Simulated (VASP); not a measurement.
Computed with SCAN meta-GGA, VASP's PBE PAW potentials (set 64) (plane waves; VASP).

VASP ran on this input.

File KPOINTS:
```
Regular mesh
0
gamma
 12 12 12
```

INCAR:
```
SYSTEM = Eu
PREC = Accurate
ENCUT = 520
EDIFF = 1E-7
NELM = 100
ALGO = Normal
LREAL = .FALSE.
LASPH = .TRUE.
ISMEAR = 1
SIGMA = 0.1
METAGGA = SCAN
LMIXTAU = .TRUE.
LMAXMIX = 6
LWAVE = .FALSE.
LCHARG = .FALSE.
ISIF = 2
```

**POSCAR**
```
Eu
1
   -2.1380016374     2.1380016374     2.1380016374
    2.1380016374    -2.1380016374     2.1380016374
    2.1380016374     2.1380016374    -2.1380016374
Eu
1
Direct
  0.0000000000   0.0000000000   0.0000000000
```

POTCAR, in this order: Eu_2 (PBE.64 set). Program: vasp_std.

The resulting files:

OUTCAR:
```
 ion  position               nearest neighbor table
   1  0.000  0.000  0.000-
  LATTYP: Found a body centered cubic cell.
 ALAT       =     4.2760032748
 Subroutine PRICEL returns:
 Original cell was already a primitive cell.
 Subroutine GETGRP returns: Found 48 space group operations
The static configuration has the point symmetry O_h .
The dynamic configuration has the point symmetry O_h .
 Subroutine INISYM returns: Found 48 space group operations
 Subroutine IBZKPT returns following result:
 Found     72 irreducible k-points:

 Following reciprocal coordinates:
            Coordinates               Weight
  0.000000  0.000000  0.000000      1.000000
  0.083333  0.000000  0.000000     12.000000
  0.166667  0.000000  0.000000     12.000000
  0.250000  0.000000  0.000000     12.000000
  0.333333  0.000000  0.000000     12.000000
  0.416667  0.000000  0.000000     12.000000
  0.500000  0.000000  0.000000      6.000000
  0.083333  0.083333  0.000000     24.000000
  0.166667  0.083333  0.000000     48.000000
  0.250000  0.083333  0.000000     48.000000
  0.333333  0.083333  0.000000     48.000000
  0.416667  0.083333 -0.000000     48.000000
  0.166667  0.166667  0.000000     24.000000
  0.250000  0.166667  0.000000     48.000000
  0.333333  0.166667  0.000000     48.000000
  0.416667  0.166667  0.000000     24.000000
  0.250000  0.250000  0.000000     24.000000
  0.333333  0.250000  0.000000     48.000000
  0.333333  0.333333  0.000000      8.000000
  0.083333  0.083333  0.083333      8.000000
  0.166667  0.083333  0.083333     24.000000
  0.250000  0.083333  0.083333     24.000000
  0.333333  0.083333  0.083333     24.000000
  0.416667  0.083333  0.083333     12.000000
 -0.083333  0.083333  0.083333      6.000000
  0.166667  0.166667  0.083333     24.000000
  0.250000  0.166667  0.083333     48.000000
  0.333333  0.166667  0.083333     48.000000
 -0.166667  0.166667  0.083333     24.000000
  0.250000  0.250000  0.083333     24.000000
  0.333333  0.250000  0.083333     24.000000
 -0.250000  0.250000  0.083333     24.000000
 -0.166667  0.250000  0.083333     24.000000
 -0.333333  0.333333  0.083333     24.000000
 -0.250000  0.333333  0.083333     48.000000
 -0.416667  0.416667  0.083333     24.000000
 -0.333333  0.416667  0.083333     48.000000
 -0.250000  0.416667  0.083333     24.000000
  0.500000  0.500000  0.083333     12.000000
 -0.416667  0.500000  0.083333     48.000000
   k-points           NKPTS =     72   k-points in BZ     NKDIM =     72   number of bands    NBANDS=      8
   number of dos      NEDOS =    301   number of ions     NIONS =      1
   total plane-waves  NPLWV =  21952
   dimension x,y,z NGX =    28 NGY =   28 NGZ =   28
   dimension x,y,z NGXF=    56 NGYF=   56 NGZF=   56
   ions per type =               1
   PREC   = accura    normal or accurate (medium, high low for compatibility)
   ISTART =      0    job   : 0-new  1-cont  2-samecut
   ICHARG =      2    charge: 1-file 2-atom 10-const
   ISPIN  =      1    spin polarized calculation?
   LNONCOLLINEAR =      F non collinear calculations
   LSORBIT =      F    spin-orbit coupling
   INIWAV =      1    electr: 0-lowe 1-rand  2-diag
   ENCUT  =  520.0 eV  38.22 Ry    6.18 a.u.   6.89  6.89  6.89*2*pi/ulx,y,z
   NELM   =    100;   NELMIN=  2; NELMDL= -5     # of ELM steps
   EDIFF  = 0.1E-06   stopping-criterion for ELM
   LREAL  =      F    real-space projection
   NLSPLINE    = F    spline interpolate recip. space projectors
   LMAXMIX     =    6 max onsite mixed and CHGCAR
   VOSKOWN=      0    Vosko Wilk Nusair interpolation
...
```

File OSZICAR:
```
       N       E                     dE             d eps       ncg     rms          rms(c)
DAV:   1    -0.303183840539E+02   -0.30318E+02   -0.39771E+03  1176   0.880E+02
DAV:   2    -0.421878067119E+02   -0.11869E+02   -0.11801E+02  1512   0.113E+02
DAV:   3    -0.424638514931E+02   -0.27604E+00   -0.26324E+00  1624   0.133E+01
DAV:   4    -0.424664039430E+02   -0.25524E-02   -0.25525E-02  1712   0.134E+00
DAV:   5    -0.424664160941E+02   -0.12151E-04   -0.12151E-04  1720   0.102E-01    0.863E+00
DAV:   6    -0.420399111021E+02    0.42650E+00   -0.59112E-01  1568   0.891E+00    0.480E+00
DAV:   7    -0.421436480353E+02   -0.10374E+00   -0.22279E-01  1168   0.482E+00    0.793E-01
DAV:   8    -0.420698831678E+02    0.73765E-01   -0.17520E-01  1504   0.450E+00    0.235E-01
DAV:   9    -0.421227206482E+02   -0.52837E-01   -0.21629E-02  1768   0.166E+00    0.175E-01
DAV:  10    -0.421222558265E+02    0.46482E-03   -0.15188E-04  1424   0.123E-01    0.175E-01
DAV:  11    -0.421252340543E+02   -0.29782E-02   -0.19366E-04  1280   0.240E-01    0.162E-01
DAV:  12    -0.421416837176E+02   -0.16450E-01   -0.26433E-02  1264   0.160E+00    0.292E-01
DAV:  13    -0.421425465309E+02   -0.86281E-03   -0.72839E-02  1152   0.264E+00    0.994E-02
DAV:  14    -0.421404693763E+02    0.20772E-02   -0.29803E-03  1528   0.680E-01    0.721E-02
DAV:  15    -0.421406555010E+02   -0.18612E-03   -0.12428E-04  1448   0.189E-01    0.666E-02
DAV:  16    -0.421392976312E+02    0.13579E-02   -0.60358E-03  1168   0.104E+00    0.302E-02
DAV:  17    -0.421389720091E+02    0.32562E-03   -0.11576E-03  1152   0.528E-01    0.253E-02
DAV:  18    -0.421389659724E+02    0.60366E-05   -0.31062E-05  1944   0.665E-02    0.264E-02
DAV:  19    -0.421393722109E+02   -0.40624E-03   -0.12383E-03  1152   0.398E-01    0.481E-02
DAV:  20    -0.421392912544E+02    0.80956E-04   -0.29764E-05  1616   0.582E-02    0.345E-02
DAV:  21    -0.421389944336E+02    0.29682E-03   -0.90186E-04  1152   0.351E-01    0.815E-03
DAV:  22    -0.421390147478E+02   -0.20314E-04   -0.73596E-05  1168   0.876E-02    0.122E-02
DAV:  23    -0.421390187397E+02   -0.39919E-05   -0.61940E-06  1480   0.375E-02    0.146E-02
DAV:  24    -0.421389953064E+02    0.23433E-04   -0.31666E-05  1168   0.714E-02    0.828E-03
DAV:  25    -0.421389884894E+02    0.68169E-05   -0.20997E-05  1176   0.676E-02    0.609E-03
DAV:  26    -0.421389974168E+02   -0.89273E-05   -0.18543E-05  1168   0.554E-02    0.128E-02
DAV:  27    -0.421389988321E+02   -0.14153E-05   -0.97286E-07  1448   0.145E-02    0.127E-02
DAV:  28    -0.421389929438E+02    0.58883E-05   -0.11358E-06  1176   0.135E-02    0.104E-02
DAV:  29    -0.421389834636E+02    0.94802E-05   -0.24784E-06  1168   0.190E-02    0.531E-03
DAV:  30    -0.421389789221E+02    0.45415E-05   -0.37757E-07  1688   0.892E-03    0.334E-03
DAV:  31    -0.421389772690E+02    0.16531E-05   -0.25135E-07  1304   0.631E-03    0.235E-03
DAV:  32    -0.421389765051E+02    0.76383E-06   -0.56682E-08  1264   0.390E-03    0.191E-03
DAV:  33    -0.421389743129E+02    0.21922E-05   -0.69584E-07  1160   0.106E-02    0.278E-04
DAV:  34    -0.421389741019E+02    0.21098E-06   -0.11258E-07  1544   0.483E-03    0.992E-05
DAV:  35    -0.421389742743E+02   -0.17233E-06   -0.18131E-08   648   0.193E-03    0.456E-05
DAV:  36    -0.421389747885E+02   -0.51420E-06   -0.84994E-09   600   0.116E-03    0.864E-05
DAV:  37    -0.421389745040E+02    0.28449E-06   -0.19110E-09   584   0.869E-04    0.992E-05
DAV:  38    -0.421389748558E+02   -0.35184E-06   -0.99636E-10   600   0.623E-04    0.265E-05
DAV:  39    -0.421389747773E+02    0.78486E-07   -0.18004E-09   584   0.616E-04
   1 F= -.42138975E+02 E0= -.42138976E+02  d E =0.435524E-05
```

**OUTCAR**
```
------------------------ aborting loop because EDIFF is reached ----------------------------------------
  FORCE on cell =-STRESS in cart. coord.  units (eV):
  Direction    XX          YY          ZZ          XY          YZ          ZX
  --------------------------------------------------------------------------------------
  Total        0.2667645      0.2667645      0.2667645     -0.0000000     -0.0000000     -0.0000000
  in kB       10.9333813     10.9333813     10.9333813     -0.0000000     -0.0000000     -0.0000000
  external PRESSURE =      10.9333813 kB  Pullay stress =       0.0000000 kB
  volume of cell :       39.09
      direct lattice vectors                 reciprocal lattice vectors
    -2.138001637  2.138001637  2.138001637     0.000000000  0.233863245  0.233863245
     2.138001637 -2.138001637  2.138001637     0.233863245  0.000000000  0.233863245
     2.138001637  2.138001637 -2.138001637     0.233863245  0.233863245  0.000000000
 POSITION                                       TOTAL-FORCE (eV/Angst)
 -----------------------------------------------------------------------------------
      0.00000      0.00000      0.00000         0.000000      0.000000     -0.000000
 -----------------------------------------------------------------------------------
    total drift:                                0.000000      0.000000      0.000000
  FREE ENERGIE OF THE ION-ELECTRON SYSTEM (eV)
  ---------------------------------------------------
  free  energy   TOTEN  =       -42.1389747773 eV

  energy  without entropy=      -42.1389791326  energy(sigma->0) =      -42.13897623
```
(Selected blocks of OUTCAR.)

The 4f electrons are frozen in the core of the lanthanide potential, so the 4f levels and their magnetism are missing, and the run is not spin-polarized.

The crystal is elemental Eu, a metal, in the bcc structure. This cell is one point of a volume scan, at 0.94 of the reference volume.
